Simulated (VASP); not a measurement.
# AlN (space group Fm-3m): computed properties

These are PBEsol GGA, VASP's PBE PAW potentials (set 64) (plane waves; VASP 6.6.1) values and carry that method's errors.

For AlN, the space group is Fm-3m (225). The cell is a = b = c = 4.0448 Å, α = β = γ = 90.00° and the volume per atom is 8.27 Å³/atom. The band gap (over mesh and band path) is 4.54 eV and the smallest direct gap (over mesh and band path) is 5.65 eV. The band-edge character is indirect, Γ to X and the density is 4.11 g/cm³. The mean ε∞ (DFPT) is 5.16 and the mean ε∞ (independent particles) is 5.33.

Space group Fm-3m (No. 225); a = b = c = 4.0448 Å, α = β = γ = 90.00°

| atom | site | symmetry | x | y | z |
|---|---|---|---|---|---|
| Al | 4b | m-3m | 0.5000 | 0.5000 | 0.5000 |
| N | 4a | m-3m | 0.0000 | 0.0000 | 0.0000 |
(The calculation used a cell of 2 atoms; values per cell refer to that cell.)

The structure comes from a computed database's AlN entry (Fm-3m); how it stands against other phases isn't given here. It was relaxed first. Symmetry was kept, so distortions that lower it aren't found.
